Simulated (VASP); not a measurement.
Output of a VASP run:

**OSZICAR**
```
       N       E                     dE             d eps       ncg     rms          rms(c)
DAV:   1     0.121080485068E+03    0.12108E+03   -0.11676E+04  1896   0.107E+03
DAV:   2    -0.190836997921E+02   -0.14016E+03   -0.13852E+03  2224   0.337E+02
DAV:   3    -0.212271583789E+02   -0.21435E+01   -0.21364E+01  2040   0.437E+01
DAV:   4    -0.212432491309E+02   -0.16091E-01   -0.16080E-01  2360   0.377E+00
DAV:   5    -0.212434436305E+02   -0.19450E-03   -0.19450E-03  2056   0.328E-01    0.603E+01
DAV:   6    -0.205591211770E+02    0.68432E+00   -0.16168E+00  1944   0.117E+01    0.327E+01
DAV:   7    -0.206577735127E+02   -0.98652E-01   -0.40207E+00  2032   0.990E+00    0.153E+01
DAV:   8    -0.203499694123E+02    0.30780E+00   -0.24033E+00  2120   0.947E+00    0.237E+00
DAV:   9    -0.203421859153E+02    0.77835E-02   -0.91054E-02  1888   0.278E+00    0.123E+00
DAV:  10    -0.203418112475E+02    0.37467E-03   -0.28336E-03  2352   0.420E-01    0.218E-01
DAV:  11    -0.203418119210E+02   -0.67352E-06   -0.68402E-05  1904   0.709E-02    0.920E-02
DAV:  12    -0.203418123879E+02   -0.46685E-06   -0.69358E-06  2048   0.272E-02
   1 F= -.20341812E+02 E0= -.20333822E+02  d E =-.159814E-01
```

### OUTCAR
```
------------------------ aborting loop because EDIFF is reached ----------------------------------------
  FORCE on cell =-STRESS in cart. coord.  units (eV):
  Direction    XX          YY          ZZ          XY          YZ          ZX
  --------------------------------------------------------------------------------------
  Total        0.4257442      0.4257442      0.4257442     -0.0000000     -0.0000000      0.0000000
  in kB       20.5640830     20.5640830     20.5640830     -0.0000000     -0.0000000      0.0000000
  external PRESSURE =      20.5640830 kB  Pullay stress =       0.0000000 kB
  volume of cell :       33.17
      direct lattice vectors                 reciprocal lattice vectors
     3.213044000  0.000000000  0.000000000     0.311231343  0.000000000  0.000000000
     0.000000000  3.213044000  0.000000000     0.000000000  0.311231343  0.000000000
     0.000000000  0.000000000  3.213044000     0.000000000  0.000000000  0.311231343
  FREE ENERGIE OF THE ION-ELECTRON SYSTEM (eV)
  ---------------------------------------------------
  free  energy   TOTEN  =       -20.3418123879 eV

  energy  without entropy=      -20.3258309829  energy(sigma->0) =      -20.33382169
```
(Selected blocks of OUTCAR.)

### POSCAR
```
HfRh
1
    3.2130440000     0.0000000000     0.0000000000
    0.0000000000     3.2130440000     0.0000000000
    0.0000000000     0.0000000000     3.2130440000
Hf Rh
1 1
Direct
  0.0000000000   0.0000000000   0.0000000000
  0.5000000000   0.5000000000   0.5000000000
```

### Question
Write an INCAR and KPOINTS that could have produced this output.

### Answer
One answer among several that fit: the input of the run itself, PBEsol GGA, plane waves, VASP's PBE PAW potentials (set 64).

File KPOINTS:
```
Automatic mesh
0
Gamma
10 10 10
0 0 0
```

**INCAR**
```
SYSTEM  =  HfRh
PREC  =  Accurate; ENCUT  =  300; LREAL  =  .FALSE.
LASPH  =  .TRUE.
EDIFF  =  1E-6; NELM  =  100; ALGO  =  Normal
LMAXMIX  =  6
ISMEAR  =  0; SIGMA  =  0.136
GGA  =  PS
ISIF  =  2
LWAVE  =  .FALSE.; LCHARG  =  .FALSE.
```

POTCAR, in this order: Hf_pv Rh_pv (PBE.64 set). Program: vasp_std.

At this cut-off the stress carries a Pulay error, which pulls relaxed volumes low.

The structure comes from a computed database's HfRh entry; how it stands against other phases isn't given here. The cell was not relaxed at this level, and its volume differs by -5.9 % from the start's. The electron count is odd and the run is not spin-polarised, which forces a metal.
